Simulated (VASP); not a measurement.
# CdCl₂: screened Coulomb integrals of an active space by constrained RPA: how much room the molecule needs

CdCl₂, molecule in box, 3 atoms in the cell. PBE, constrained RPA for the effective Coulomb interaction; PAW potentials Cl_GW, Cd_GW (PBE set).

| Room added around the molecule (Å) | Empty bands asked for | Screened Coulomb integral, mean over all pairs of target states (eV) | Bare Coulomb integral, mean over all pairs (eV) | Time (s) |
|---|---|---|---|---|
| 5 | 130 | 5.71 | 7.77 | 20 |
| 7 | 263 | 6.03 | 7.57 | 56 |
| 9 | 465 | 6.10 | 7.47 | 142 |
| 11 | 751 | 6.11 | 7.40 | 417 |

Limits: rows 2, 3, 4: bands 12 and 13 have equal energies, and equal levels are mixed arbitrarily, so single integrals with them aren't fixed.

## Input of the first row

INCAR.step1:
```
SYSTEM = CdCl2
ENCUT    = 350            ! plane-wave cutoff, eV
PREC     = Accurate       ! precision mode
ISMEAR   = -1             ! smearing method
SIGMA    = 0.02           ! smearing width, eV
LASPH    = .TRUE.         ! aspherical terms in the spheres
EDIFF    = 1E-7           ! SCF threshold, eV
GGA      = PE             ! functional
ALGO     = Normal         ! electronic algorithm
NELM     = 150            ! most SCF steps
LWAVE    = .TRUE.         ! write WAVECAR
LCHARG   = .FALSE.        ! write CHGCAR
```

INCAR.step2, as INCAR.step1 but for:
```
- NELM = 150
+ NELM = 40
+ NELMIN = 12
+ NBANDS = 143
+ LOPTICS = .TRUE.
```

INCAR.step3:
```
SYSTEM = CdCl2
ENCUT    = 350            ! plane-wave cutoff, eV
PREC     = Accurate       ! precision mode
ISMEAR   = -1             ! smearing method
SIGMA    = 0.02           ! smearing width, eV
LASPH    = .TRUE.         ! aspherical terms in the spheres
GGA      = PE             ! functional
ALGO     = CRPA           ! electronic algorithm
NBANDS   = 144            ! bands
ENCUTGW  = 80             ! cutoff of the response function
PRECFOCK = Fast         
LOCALIZED_BASIS= BLOCH        
LWAVE    = .FALSE.        ! write WAVECAR
LCHARG   = .FALSE.        ! write CHGCAR
NCRPA_BANDS= 12 13 14     
NTARGET_STATES= 12 13 14      
```

KPOINTS:
```
k-points
0
Gamma
  1 1 1
```

POSCAR:
```
CdCl2
1.0
    8.0600000000      0.0000000000      0.0000000000
    0.0000000000      7.7000000000      0.0000000000
    0.0000000000      0.0000000000      6.9600000000
Cl Cd
2 1
Direct
    0.6900062100      0.6754220800      0.6405028700
    0.3099937900      0.3245779200      0.3594971300
    0.4999689800      0.5000454600      0.4999856300
```

Commands (each step's output is kept before the next begins):
```
cat potpaw_PBE.64/Cl_GW/POTCAR potpaw_PBE.64/Cd_GW/POTCAR > POTCAR
cp INCAR.step1 INCAR
mpirun -np 8 vasp_std > vasp.out
cp INCAR.step2 INCAR
mpirun -np 8 vasp_std > vasp.out
cp INCAR.step3 INCAR
mpirun -np 8 vasp_std > vasp.out
```

VASP 6.6.1 took 20 s on 8 cores (Intel Xeon Platinum 8488C (Sapphire Rapids)), a shared host.
